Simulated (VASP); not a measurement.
# A VASP study of VCrO4 (optB86b-vdW + U): structure first, properties next, part 5 of 8

How well does optB86b-vdW + U reproduce what experiment finds for VCrO4? The cell is relaxed first, and properties follow on it. The start is a cell from a database of measured crystal structures.

VASP 6.6.1; optB86b-vdW, DFT+U (Cr d 4 eV, V d 5 eV), spin-polarised from a ferromagnetic start; plane waves and PAW (V_sv, Cr_pv, O).

Still holding for the runs below: The magnetic state follows from one typed start and may not be the lowest.

So far, gap on the k-mesh (eV): step 2 (full relaxation (optB86b-vdW + U)) 2.12; step 3 (second relaxation) 2.12. The relaxed cell has a, b, c = 5.646, 8.285, 6.103 Å (conventional setting).

**4. Density, ELF and potential (optB86b-vdW + U) (continued)**

Valence density in the bc plane of the conventional cell at fractional x = 0.000, with atoms of V and Cr and O within 0.2 Å of it. It is the smooth field of the valence electrons, not physical close to the nuclei.

Ten even steps from '_' (0 e/Å³) to '@' (13 e/Å³), each cell a mean:
```
##--____..::::__________________::++==..__..++
::..____________________________..::..______..
__________________________..====..____________
__________________________--@@%%--____________
__________________________--####::____________
____________________________::::....__________
==::______..____________________::----..__..--
%%==____::==--__________________::++==..__::##
##--____::++==..________________..::::____..++
::..____..::::..____________________________..
____________..--==--__________________________
____________..**@@**..________________________
____________..++%%++..________________________
__________......::..__________________________
==::____..----..__________________..______..--
%%==____::++==..________________::==--..__::##
```
Columns run along b (8.3 Å), rows up along c (6.1 Å), edges of the conventional cell, whose origin can differ from the input's. Atoms in or near the plane, at fractional coordinates: V at (0.36, 0.25), V at (0.64, 0.75), Cr at (0.00, 0.00), Cr at (0.00, 0.50), O at (0.24, 0.03), O at (0.76, 0.53), O at (0.76, 0.97), O at (0.24, 0.47).

In this run the pressure is 0.08 GPa, small enough to go on.

**5. Band structure (optB86b-vdW + U)**

The mesh alone shows little of the dispersion and can miss band extrema, so KPOINTS_OPT adds a path through the symmetry points after the self-consistent cycle.

Input file INCAR:

```
SYSTEM = VCrO4
PREC = Accurate
ENCUT = 520
EDIFF = 1E-06
NELM = 100
ISMEAR = 0
SIGMA = 0.05
LREAL = .FALSE.
ALGO = Normal
GGA = MK
AGGAC = 0
LUSE_VDW = .TRUE.
PARAM1 = 0.1234
PARAM2 = 1
LASPH = .TRUE.
NBANDS = 87
ISPIN = 2
MAGMOM = 0.154 0.154 2.915 2.915 -0.046 -0.046 -0.046 -0.046 -0.035 -0.035 -0.035 -0.035
LDAU = .TRUE.
LDAUTYPE = 2
LDAUL = 2 2 -1
LDAUU = 5 4 0
LDAUJ = 0 0 0
LDAUPRINT = 1
LMAXMIX = 4
LORBIT = 11
LWAVE = .FALSE.
LCHARG = .FALSE.
KPAR = 4
NCORE = 2
```

Input file POSCAR:

```
VCrO4
1.0
    2.8230055340     -4.1427358862      0.0000000000
    2.8230055340      4.1427358862      0.0000000000
    0.0000000000      0.0000000000      6.1030386435
V Cr O
2 2 8
Direct
    0.6412579368      0.3587420632      0.2500000000
    0.3587420632      0.6412579368      0.7500000000
    0.0000000000      0.0000000000      0.0000000000
    0.0000000000      0.0000000000      0.5000000000
    0.7612762714      0.2387237286      0.0269905369
    0.2387237286      0.7612762714      0.5269905369
    0.2387237286      0.7612762714      0.9730094631
    0.7612762714      0.2387237286      0.4730094631
    0.7855612089      0.7478143723      0.2500000000
    0.2144387911      0.2521856277      0.7500000000
    0.7478143723      0.7855612089      0.7500000000
    0.2521856277      0.2144387911      0.2500000000
```

Input file KPOINTS:

```
Automatic mesh
0
Gamma
4 4 3
0 0 0
```

Input file KPOINTS_OPT:

```
Line mode
12
Line-mode
Reciprocal
  0.00000000   0.00000000   0.00000000 GAMMA
  0.36608844   0.36608844   0.00000000 X

  0.36608844   0.36608844   0.00000000 X
  0.00000000   0.50000000   0.00000000 S

  0.00000000   0.50000000   0.00000000 S
  0.00000000   0.50000000   0.50000000 R

  0.00000000   0.50000000   0.50000000 R
  0.36608844   0.36608844   0.50000000 A

  0.36608844   0.36608844   0.50000000 A
  0.00000000   0.00000000   0.50000000 Z

  0.00000000   0.00000000   0.50000000 Z
  0.00000000   0.00000000   0.00000000 GAMMA

  0.00000000   0.00000000   0.00000000 GAMMA
 -0.50000000   0.50000000   0.00000000 Y

 -0.50000000   0.50000000   0.00000000 Y
 -0.36608844   0.63391156   0.00000000 X1

 -0.36608844   0.63391156   0.00000000 X1
 -0.36608844   0.63391156   0.50000000 A1

 -0.36608844   0.63391156   0.50000000 A1
 -0.50000000   0.50000000   0.50000000 T

 -0.50000000   0.50000000   0.50000000 T
 -0.50000000   0.50000000   0.00000000 Y

  0.00000000   0.00000000   0.50000000 Z
 -0.50000000   0.50000000   0.50000000 T
```

The projector-augmented-wave data sets are V_sv, Cr_pv and O (PBE family, release 64).

Command:

```console
$ mpirun -np 8 vasp_std
```

The log of the run:

```text
[... set-up lines as in an earlier step ...]
 entering main loop
       N       E                     dE             d eps       ncg     rms          rms(c)
DAV:   1     0.129006000161E+04    0.12901E+04   -0.50658E+04  4872   0.120E+03
DAV:   2     0.185905083211E+02   -0.12715E+04   -0.11759E+04  4930   0.399E+02
DAV:   3    -0.917918716265E+02   -0.11038E+03   -0.10744E+03  5459   0.134E+02
DAV:   4    -0.938623009458E+02   -0.20704E+01   -0.20563E+01  5592   0.193E+01
DAV:   5    -0.938838554890E+02   -0.21555E-01   -0.21491E-01  5738   0.202E+00    0.698E+01
DAV:   6    -0.744212530023E+02    0.19463E+02   -0.88418E+01  5802   0.696E+01    0.424E+01
DAV:   7    -0.709046446577E+02    0.35166E+01   -0.67294E+01  5236   0.690E+01    0.354E+01
DAV:   8    -0.658385402413E+02    0.50661E+01   -0.73552E+00  5168   0.158E+01    0.191E+01
DAV:   9    -0.638185757358E+02    0.20200E+01   -0.16891E+00  6059   0.119E+01    0.487E+00
DAV:  10    -0.639139015172E+02   -0.95326E-01   -0.50011E-01  5194   0.288E+00    0.292E+00
DAV:  11    -0.638954032263E+02    0.18498E-01   -0.12350E-01  5155   0.160E+00    0.732E-01
DAV:  12    -0.638961055575E+02   -0.70233E-03   -0.11001E-02  5374   0.615E-01    0.352E-01
DAV:  13    -0.638965194837E+02   -0.41393E-03   -0.33715E-03  5262   0.246E-01    0.206E-01
DAV:  14    -0.638974599185E+02   -0.94043E-03   -0.56150E-04  5221   0.102E-01    0.122E-01
DAV:  15    -0.638975964170E+02   -0.13650E-03   -0.13071E-04  5192   0.490E-02    0.674E-02
DAV:  16    -0.638977086781E+02   -0.11226E-03   -0.10973E-04  5195   0.463E-02    0.267E-02
DAV:  17    -0.638977242010E+02   -0.15523E-04   -0.25944E-05  5063   0.226E-02    0.215E-02
DAV:  18    -0.638977264868E+02   -0.22858E-05   -0.96012E-06  4916   0.185E-02    0.105E-02
DAV:  19    -0.638977281549E+02   -0.16681E-05   -0.41006E-06  4217   0.678E-03    0.570E-03
DAV:  20    -0.638977286451E+02   -0.49021E-06   -0.72829E-07  2906   0.394E-03
   1 F= -.63897729E+02 E0= -.63897729E+02  d E =-.479939E-18  mag=     6.0000
 Start KPOINTS_OPT (optional k-point list driver)
k-point batch [1-14\144]
       N       E                     dE             ncg
DAV:   1    -0.992931033488E+03   -0.21939E+05     4944
DAV:   2    -0.179311735340E+05   -0.16938E+05     4951
DAV:   3    -0.193313069230E+05   -0.14001E+04     5578
DAV:   4    -0.193597646774E+05   -0.28458E+02     5752
DAV:   5    -0.193599654443E+05   -0.20077E+00     5297
DAV:   6    -0.193599680908E+05   -0.26465E-02     5519
DAV:   7    -0.193599681603E+05   -0.69487E-04     4973
DAV:   8    -0.193599681626E+05   -0.22890E-05     4069
DAV:   9    -0.193599681627E+05   -0.96858E-07     3503
[...]
k-point batch [141-144\144]
       N       E                     dE             ncg
DAV:   1     0.180362931123E+05   -0.10855E+05     1400
DAV:   2     0.132051891377E+05   -0.48311E+04     1408
DAV:   3     0.128081391436E+05   -0.39705E+03     1634
DAV:   4     0.128000187010E+05   -0.81204E+01     1616
DAV:   5     0.127999611309E+05   -0.57570E-01     1487
DAV:   6     0.127999603784E+05   -0.75254E-03     1555
DAV:   7     0.127999603589E+05   -0.19486E-04     1438
DAV:   8     0.127999603583E+05   -0.62456E-06     1115
```

It took 7.2 min on 8 MPI ranks of AMD EPYC 7R43, shared host; peak memory 4 GiB; 57 min of CPU time.

OUTCAR, selected parts (step 5):

```text
   k-points           NKPTS =     14   k-points in BZ     NKDIM =     14   number of bands    NBANDS=     87

   NELECT =      98.0000    total number of electrons

atom =   1  type =  1  l = 2

 onsite density matrix

spin component  1

  0.3267  0.0000  0.0000  0.0000  0.0000
  0.0000  0.4517 -0.0000  0.0000 -0.0000
  0.0000 -0.0000  0.3032 -0.0000 -0.0731
  0.0000  0.0000 -0.0000  0.2513  0.0000
  0.0000 -0.0000 -0.0731  0.0000  0.2951

spin component  2

  0.3000  0.0000  0.0000  0.0000 -0.0000
  0.0000  0.4227 -0.0000  0.0000  0.0000
  0.0000 -0.0000  0.3018 -0.0000 -0.0661
  0.0000  0.0000 -0.0000  0.2073  0.0000
 -0.0000  0.0000 -0.0661  0.0000  0.2470

 occupancies and eigenvectors

  o =  0.2028  v =  0.0000  0.0000  0.0000  0.0000  0.0000  0.0000 -0.0000 -0.5555  0.0000 -0.8315      0.0000  0.0000  0.0000  0.0000  0.0000  0.0000  0.0000  0.0000  0.0000  0.0000
  o =  0.2073  v =  0.0000  0.0000  0.0000  0.0000  0.0000  0.0000 -0.0000  0.0000  1.0000  0.0000      0.0000  0.0000  0.0000  0.0000  0.0000  0.0000  0.0000  0.0000  0.0000  0.0000
  o =  0.2259  v =  0.0000 -0.0000  0.6875 -0.0000  0.7262  0.0000  0.0000  0.0000  0.0000  0.0000      0.0000  0.0000  0.0000  0.0000  0.0000  0.0000  0.0000  0.0000  0.0000  0.0000
  o =  0.2513  v =  0.0000  0.0000 -0.0000 -1.0000 -0.0000  0.0000  0.0000  0.0000  0.0000  0.0000      0.0000  0.0000  0.0000  0.0000  0.0000  0.0000  0.0000  0.0000  0.0000  0.0000
  o =  0.3000  v =  0.0000  0.0000  0.0000  0.0000  0.0000  1.0000  0.0000  0.0000  0.0000  0.0000      0.0000  0.0000  0.0000  0.0000  0.0000  0.0000  0.0000  0.0000  0.0000  0.0000
  o =  0.3267  v =  1.0000  0.0000  0.0000  0.0000  0.0000  0.0000  0.0000  0.0000  0.0000  0.0000      0.0000  0.0000  0.0000  0.0000  0.0000  0.0000  0.0000  0.0000  0.0000  0.0000
  o =  0.3459  v =  0.0000  0.0000  0.0000  0.0000  0.0000  0.0000 -0.0000  0.8315 -0.0000 -0.5555      0.0000  0.0000  0.0000  0.0000  0.0000  0.0000  0.0000  0.0000  0.0000  0.0000
  o =  0.3724  v =  0.0000  0.0000 -0.7262 -0.0000  0.6875  0.0000  0.0000  0.0000  0.0000  0.0000      0.0000  0.0000  0.0000  0.0000  0.0000  0.0000  0.0000  0.0000  0.0000  0.0000
  o =  0.4227  v =  0.0000  0.0000  0.0000  0.0000  0.0000  0.0000 -1.0000 -0.0000 -0.0000  0.0000      0.0000  0.0000  0.0000  0.0000  0.0000  0.0000  0.0000  0.0000  0.0000  0.0000
  o =  0.4517  v =  0.0000  1.0000  0.0000  0.0000 -0.0000  0.0000  0.0000  0.0000  0.0000  0.0000      0.0000  0.0000  0.0000  0.0000  0.0000  0.0000  0.0000  0.0000  0.0000  0.0000

atom =   2  type =  1  l = 2

 onsite density matrix

spin component  1

  0.3267  0.0000  0.0000  0.0000  0.0000
  0.0000  0.4517  0.0000  0.0000 -0.0000
  0.0000  0.0000  0.3032 -0.0000 -0.0731
  0.0000  0.0000 -0.0000  0.2513  0.0000
  0.0000 -0.0000 -0.0731  0.0000  0.2951

spin component  2

  0.3000  0.0000  0.0000  0.0000 -0.0000
  0.0000  0.4227  0.0000  0.0000  0.0000
  0.0000  0.0000  0.3018 -0.0000 -0.0661
  0.0000  0.0000 -0.0000  0.2073  0.0000
 -0.0000  0.0000 -0.0661  0.0000  0.2470

 occupancies and eigenvectors

  o =  0.2028  v =  0.0000  0.0000  0.0000  0.0000  0.0000  0.0000  0.0000 -0.5555 -0.0000 -0.8315      0.0000  0.0000  0.0000  0.0000  0.0000  0.0000  0.0000  0.0000  0.0000  0.0000
  o =  0.2073  v =  0.0000  0.0000  0.0000  0.0000  0.0000  0.0000  0.0000 -0.0000  1.0000 -0.0000      0.0000  0.0000  0.0000  0.0000  0.0000  0.0000  0.0000  0.0000  0.0000  0.0000
  o =  0.2259  v =  0.0000 -0.0000  0.6875 -0.0000  0.7262  0.0000  0.0000  0.0000  0.0000  0.0000      0.0000  0.0000  0.0000  0.0000  0.0000  0.0000  0.0000  0.0000  0.0000  0.0000
  o =  0.2513  v =  0.0000 -0.0000 -0.0000 -1.0000 -0.0000  0.0000  0.0000  0.0000  0.0000  0.0000      0.0000  0.0000  0.0000  0.0000  0.0000  0.0000  0.0000  0.0000  0.0000  0.0000
  o =  0.3000  v =  0.0000  0.0000  0.0000  0.0000  0.0000  1.0000  0.0000  0.0000  0.0000  0.0000      0.0000  0.0000  0.0000  0.0000  0.0000  0.0000  0.0000  0.0000  0.0000  0.0000
[...]
0.0000 -0.1124 -0.2823  0.0000  0.4944

spin component  2

 occupancies and eigenvectors

  o =  0.0383  v =  0.0000  0.0000  0.0000  0.0000  0.0000 -0.0000  0.2603 -0.8356  0.0000  0.4838      0.0000  0.0000  0.0000  0.0000  0.0000  0.0000  0.0000  0.0000  0.0000  0.0000
  o =  0.0457  v =  0.0000  0.0000  0.0000  0.0000  0.0000 -0.9901  0.0000  0.0000  0.1405 -0.0000      0.0000  0.0000  0.0000  0.0000  0.0000  0.0000  0.0000  0.0000  0.0000  0.0000
  o =  0.0498  v =  0.0000  0.0000  0.0000  0.0000  0.0000 -0.0000 -0.9409 -0.1070  0.0000  0.3213      0.0000  0.0000  0.0000  0.0000  0.0000  0.0000  0.0000  0.0000  0.0000  0.0000
  o =  0.1938  v =  0.0000  0.0000  0.0000  0.0000  0.0000 -0.1405  0.0000 -0.0000 -0.9901 -0.0000      0.0000  0.0000  0.0000  0.0000  0.0000  0.0000  0.0000  0.0000  0.0000  0.0000
  o =  0.2012  v =  0.0000  0.0000  0.0000  0.0000  0.0000 -0.0000  0.2167  0.5388 -0.0000  0.8141      0.0000  0.0000  0.0000  0.0000  0.0000  0.0000  0.0000  0.0000  0.0000  0.0000
  o =  0.2804  v = -0.1353  0.0000  0.0000 -0.9908  0.0000  0.0000  0.0000  0.0000  0.0000  0.0000      0.0000  0.0000  0.0000  0.0000  0.0000  0.0000  0.0000  0.0000  0.0000  0.0000
  o =  0.2916  v =  0.0000 -0.2050 -0.5159  0.0000 -0.8318  0.0000  0.0000  0.0000  0.0000  0.0000      0.0000  0.0000  0.0000  0.0000  0.0000  0.0000  0.0000  0.0000  0.0000  0.0000
  o =  0.9434  v = -0.9908  0.0000  0.0000  0.1353  0.0000  0.0000  0.0000  0.0000  0.0000  0.0000      0.0000  0.0000  0.0000  0.0000  0.0000  0.0000  0.0000  0.0000  0.0000  0.0000
  o =  0.9448  v =  0.0000 -0.8984  0.4365  0.0000 -0.0493  0.0000  0.0000  0.0000  0.0000  0.0000      0.0000  0.0000  0.0000  0.0000  0.0000  0.0000  0.0000  0.0000  0.0000  0.0000
  o =  0.9496  v =  0.0000 -0.3885 -0.7371  0.0000  0.5530  0.0000  0.0000  0.0000  0.0000  0.0000      0.0000  0.0000  0.0000  0.0000  0.0000  0.0000  0.0000  0.0000  0.0000  0.0000

 E-fermi :   2.9658

 spin component 1
 k-point     1 :       0.0000    0.0000    0.0000
  band No.  band energies     occupation
    ...
     48       1.4991      1.00000
     49       1.5176      1.00000
     50       1.6566      1.00000
     51       1.8459      1.00000
     52       2.4288      1.00000
     53       4.7956      0.00000
     54       5.2499      0.00000
     55       5.4661      0.00000
     56       5.6562      0.00000
     57       6.0965      0.00000
    ...

 k-point     2 :       0.2500    0.0000    0.0000
  band No.  band energies     occupation
    ...
     48       1.5404      1.00000
     49       1.7272      1.00000
     50       1.7537      1.00000
     51       2.1687      1.00000
     52       2.3438      1.00000
     53       4.8792      0.00000
     54       5.4304      0.00000
     55       5.6123      0.00000
     56       5.7462      0.00000
     57       5.8405      0.00000
    ...

Total vdW correction in eV:     18.8363032

  Total        0.0130750      0.0946791      0.1039952      0.0000000      0.0000000      0.0000000
  in kB        0.1467499      1.0626480      1.1672092      0.0000000      0.0000000      0.0000000
  external PRESSURE =       0.7922023 kB  Pullay stress =       0.0000000 kB

 POSITION                                       TOTAL-FORCE (eV/Angst)
 -----------------------------------------------------------------------------------
      2.82301     -1.17039      1.52576        -0.000000      0.008894      0.000000
      2.82301      1.17039      4.57728        -0.000000     -0.008894      0.000000
      0.00000      0.00000      0.00000        -0.000000     -0.000000      0.000000
      0.00000      0.00000      3.05152        -0.000000     -0.000000      0.000000
      2.82301     -2.16480      0.16472        -0.000000     -0.002413      0.000270
      2.82301      2.16480      3.21624        -0.000000      0.002413      0.000270
      2.82301      2.16480      5.93831        -0.000000      0.002413     -0.000270
      2.82301     -2.16480      2.88680        -0.000000     -0.002413     -0.000270
      4.32873     -0.15638      1.52576        -0.005058      0.007610      0.000000
      1.31728      0.15638      4.57728         0.005058     -0.007610     -0.000000
      4.32873      0.15638      4.57728        -0.005058     -0.007610     -0.000000
      1.31728     -0.15638      1.52576         0.005058      0.007610      0.000000
 -----------------------------------------------------------------------------------
    total drift:                                0.000000      0.000000     -0.000000

  FREE ENERGIE OF THE ION-ELECTRON SYSTEM (eV)
  ---------------------------------------------------
  free  energy   TOTEN  =       -63.8977286451 eV

  energy  without entropy=      -63.8977286451  energy(sigma->0) =      -63.89772865

Total vdW correction in eV:     18.8362936

[... 12 parts as in an earlier step ...]

[... 12 further parts left out ...]
```

This step gave:

| Property | Result |
| --- | --- |
| bands | 87 |
| Fermi energy | 2.966 eV |
| pressure | 0.07922 GPa |
| least gap on mesh and path | 2.122 eV |
| least direct gap on mesh and path | 2.346 eV |

Spin up. The electronic bands at the labelled points (eV, zero at the valence-band top; v1 is the highest filled band, c1 the lowest empty one):

```tsv
point	v4	v3	v2	v1	c1	c2	c3	c4
Γ	-1.16	-1.02	-0.83	-0.25	2.12	2.58	2.79	2.98
0.55 of the way	-0.93	-0.87	-0.80	-0.13	2.22	2.91	3.04	3.08
X	-1.04	-0.69	-0.30	-0.24	2.47	2.84	2.88	2.99
0.45 of the way	-0.99	-0.76	-0.46	-0.14	2.35	2.85	3.03	3.15
S	-0.93	-0.92	-0.62	-0.07	2.27	2.91	3.23	3.27
0.55 of the way	-0.92	-0.74	-0.72	-0.17	2.41	2.83	3.05	3.05
R	-0.87	-0.87	-0.38	-0.38	2.64	2.64	2.87	2.87
0.45 of the way	-0.80	-0.80	-0.33	-0.33	2.66	2.66	2.84	2.84
A	-0.83	-0.83	-0.28	-0.28	2.72	2.72	2.80	2.80
0.45 of the way	-0.84	-0.84	-0.39	-0.39	2.56	2.56	2.91	2.91
Z	-0.93	-0.93	-0.62	-0.62	2.55	2.55	2.67	2.67
0.45 of the way	-1.02	-0.95	-0.80	-0.37	2.32	2.54	2.67	2.94
Γ	-1.16	-1.02	-0.83	-0.25	2.12	2.58	2.79	2.98
0.45 of the way	-0.90	-0.75	-0.67	-0.14	2.33	2.52	2.78	3.17
Y	-0.85	-0.80	-0.79	0.00	2.59	2.72	2.84	3.04
0.55 of the way	-0.89	-0.76	-0.55	-0.08	2.55	2.77	2.89	2.93
X1	-1.04	-0.69	-0.30	-0.24	2.47	2.84	2.88	2.99
0.55 of the way	-0.92	-0.72	-0.27	-0.27	2.62	2.79	2.81	2.86
A1	-0.83	-0.83	-0.28	-0.28	2.72	2.72	2.80	2.80
0.55 of the way	-0.78	-0.78	-0.32	-0.32	2.69	2.69	2.90	2.90
T	-0.74	-0.74	-0.34	-0.34	2.68	2.68	2.94	2.94
0.45 of the way	-0.87	-0.70	-0.65	-0.11	2.69	2.73	2.75	3.02
Y	-0.85	-0.80	-0.79	0.00	2.59	2.72	2.84	3.04
jump to Z	-0.93	-0.93	-0.62	-0.62	2.55	2.55	2.67	2.67
0.45 of the way	-0.70	-0.70	-0.42	-0.42	2.55	2.55	2.75	2.75
T	-0.74	-0.74	-0.34	-0.34	2.68	2.68	2.94	2.94
```

Of the projections kept (V, Cr, O), the largest for each band there; the rest of the weight can lie on other orbitals:

```tsv
point	v4	v3	v2	v1	c1	c2	c3	c4
Γ	Cr 0.48	Cr 0.56	O 0.95	O 0.61	Cr 0.48	V 0.55	Cr 0.57	V 0.85
X	O 0.87	O 0.62	Cr 0.50	Cr 0.47	Cr 0.53	V 0.69	V 0.45	Cr 0.47
S	Cr 0.49	O 0.55	Cr 0.50	O 0.50	Cr 0.49	V 0.57	V 0.77	V 0.59
R	Cr 0.50	Cr 0.50	O 0.52	O 0.52	V 0.48	V 0.48	Cr 0.57	Cr 0.57
A	Cr 0.49	Cr 0.49	O 0.53	O 0.53	Cr 0.47	Cr 0.47	V 0.50	V 0.50
Z	Cr 0.54	Cr 0.54	O 0.72	O 0.72	Cr 0.43	Cr 0.43	V 0.47	V 0.47
```

Spin down. The electronic bands at the labelled points (eV, zero at the valence-band top; v1 is the highest filled band, c1 the lowest empty one):

```tsv
point	v4	v3	v2	v1	c1	c2	c3	c4
Γ	-1.54	-1.23	-0.86	-0.64	2.65	2.96	3.05	3.27
0.55 of the way	-1.58	-1.56	-1.13	-0.93	3.03	3.23	3.29	3.30
X	-1.37	-1.21	-1.13	-1.03	2.85	3.05	3.25	3.39
0.45 of the way	-1.42	-1.26	-1.19	-0.99	2.97	3.12	3.29	3.34
S	-1.50	-1.20	-1.13	-0.96	2.98	3.09	3.26	3.51
0.55 of the way	-1.50	-1.30	-1.25	-1.00	3.03	3.14	3.33	3.45
R	-1.43	-1.43	-1.18	-1.18	3.12	3.12	3.39	3.39
0.45 of the way	-1.37	-1.37	-1.16	-1.16	3.11	3.11	3.38	3.38
A	-1.36	-1.36	-1.08	-1.08	3.04	3.04	3.34	3.34
0.45 of the way	-1.36	-1.36	-1.20	-1.20	3.14	3.14	3.41	3.41
Z	-1.28	-1.28	-0.77	-0.77	2.92	2.92	3.25	3.25
0.45 of the way	-1.39	-1.23	-0.84	-0.69	2.74	3.11	3.11	3.14
Γ	-1.54	-1.23	-0.86	-0.64	2.65	2.96	3.05	3.27
0.45 of the way	-1.33	-1.24	-1.11	-0.70	2.88	3.14	3.19	3.24
Y	-1.26	-1.14	-1.08	-0.80	2.64	2.99	3.37	3.47
0.55 of the way	-1.30	-1.15	-1.10	-0.88	2.71	3.01	3.30	3.44
X1	-1.37	-1.21	-1.13	-1.03	2.85	3.05	3.25	3.39
0.55 of the way	-1.35	-1.33	-1.09	-1.08	2.89	3.17	3.25	3.34
A1	-1.36	-1.36	-1.08	-1.08	3.04	3.04	3.34	3.34
0.55 of the way	-1.33	-1.33	-0.98	-0.98	2.98	2.98	3.31	3.31
T	-1.33	-1.33	-0.93	-0.93	2.96	2.96	3.30	3.30
0.45 of the way	-1.32	-1.27	-1.00	-0.85	2.76	3.17	3.17	3.28
Y	-1.26	-1.14	-1.08	-0.80	2.64	2.99	3.37	3.47
jump to Z	-1.28	-1.28	-0.77	-0.77	2.92	2.92	3.25	3.25
0.45 of the way	-1.30	-1.30	-0.81	-0.81	3.11	3.11	3.19	3.19
T	-1.33	-1.33	-0.93	-0.93	2.96	2.96	3.30	3.30
```

Of the projections kept (V, Cr, O), the largest for each band there; the rest of the weight can lie on other orbitals:

```tsv
point	v4	v3	v2	v1	c1	c2	c3	c4
Γ	O 0.90	O 0.79	O 0.96	O 0.95	V 0.74	V 0.57	V 0.74	V 0.86
X	O 0.86	O 0.93	O 0.93	O 0.88	V 0.61	V 0.57	V 0.78	V 0.79
S	O 0.93	O 0.93	O 0.95	O 0.90	V 0.70	V 0.70	V 0.54	V 0.79
R	O 0.86	O 0.86	O 0.89	O 0.89	V 0.72	V 0.72	V 0.64	V 0.64
A	O 0.84	O 0.84	O 0.92	O 0.92	V 0.69	V 0.69	V 0.67	V 0.67
Z	O 0.82	O 0.82	O 0.97	O 0.97	V 0.74	V 0.74	V 0.68	V 0.68
```

The path finds the gap of the mesh within 0.02 eV, so the mesh comes close to both band edges.

(Continued in part 6 of 8.)

[Lines on the potential files, build, host, timing and source positions are cut from VASP's logs without a mark.]

[Logs are printed without paths, hosts, clocks, repeated set-up lines and the standing remarks that a program may print on its own settings, such as how far it seeks lower states.]

[Hosts, paths, dates, database ids (printed as entryN), source tags and the programs' standing remarks are cut or masked in the printed files.]

[A measured line is paired with the nearest computed mode of its activity, which favours agreement.]

[In band tables of VASP the shares of atoms and orbitals are scaled to a sum of 1 inside the atoms' spheres.]
